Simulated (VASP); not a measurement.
All values below come from revPBE GGA, VASP's PBE PAW potentials (set 64) (plane waves; VASP).

VASP input:

File POSCAR:
```
Pd atom
1
   12.0000000000     0.0000000000     0.0000000000
    0.0000000000    12.5000000000     0.0000000000
    0.0000000000     0.0000000000    13.0000000000
Pd
1
Direct
  0.0000000000   0.0000000000   0.0000000000
```

INCAR:
```
SYSTEM = Pd atom
PREC = Normal
ENCUT = 520
EDIFF = 1E-6
NELM = 200
ALGO = All
LREAL = .FALSE.
LASPH = .TRUE.
ISMEAR = 0
SIGMA = 0.01
GGA = RE
LMAXMIX = 4
ISPIN = 2
MAGMOM = 0
LORBIT = 10
LWAVE = .FALSE.
LCHARG = .FALSE.
ISYM = 0
NUPDOWN = 0
```

KPOINTS:
```
Automatic mesh
0
Gamma
1 1 1
0 0 0
```

POTCAR, in this order: Pd (PBE.64 set). Program: vasp_gam. Read from the step before: WAVECAR.

What VASP printed:

### OSZICAR
```
       N       E                     dE             d eps       ncg     rms           ort
SDA:   1    -0.151029659179E+01   -0.15103E+01    0.00000E+00     9   0.559E-02   0.000E+00
CGA:   2    -0.151113525738E+01   -0.83867E-03   -0.83621E-03     9   0.678E-03  -0.559E-04
CGA:   3    -0.151135077644E+01   -0.21552E-03   -0.21434E-03     9   0.359E-04   0.966E-05
CGA:   4    -0.151136567583E+01   -0.14899E-04   -0.14993E-04     9   0.348E-05  -0.455E-06
SDA:   5    -0.151136626454E+01   -0.58871E-06   -0.62923E-06     9   0.832E-06   0.906E-06
   1 F= -.15113663E+01 E0= -.15113663E+01  d E =-.101432E-16  mag=     0.0000
```

OUTCAR:
```
------------------------ aborting loop because EDIFF is reached ----------------------------------------
  FORCE on cell =-STRESS in cart. coord.  units (eV):
  Direction    XX          YY          ZZ          XY          YZ          ZX
  --------------------------------------------------------------------------------------
  Total       -0.0042921     -0.0018139     -0.0025605     -0.0000007      0.0000003      0.0000004
  in kB       -0.0035265     -0.0014903     -0.0021038     -0.0000005      0.0000002      0.0000003
  external PRESSURE =      -0.0023736 kB  Pullay stress =       0.0000000 kB
  volume of cell :     1950.00
      direct lattice vectors                 reciprocal lattice vectors
    12.000000000  0.000000000  0.000000000     0.083333333  0.000000000  0.000000000
     0.000000000 12.500000000  0.000000000     0.000000000  0.080000000  0.000000000
     0.000000000  0.000000000 13.000000000     0.000000000  0.000000000  0.076923077
 POSITION                                       TOTAL-FORCE (eV/Angst)
 -----------------------------------------------------------------------------------
      0.00000      0.00000      0.00000        -0.000000     -0.000000      0.000000
 -----------------------------------------------------------------------------------
    total drift:                               -0.000000     -0.000000      0.000000
  FREE ENERGIE OF THE ION-ELECTRON SYSTEM (eV)
  ---------------------------------------------------
  free  energy   TOTEN  =        -1.5113662645 eV

  energy  without entropy=       -1.5113662645  energy(sigma->0) =       -1.51136626

 total charge

# of ion       s       p       d       tot
------------------------------------------
    1        0.000   0.000   9.180   9.180

 magnetization (x)

# of ion       s       p       d       tot
------------------------------------------
    1       -0.000   0.000   0.000   0.000
```
(Selected blocks of OUTCAR.)

The atom is in its closed-shell 4d10 state, the known ground state of palladium.

The cell is a free atom in a box.
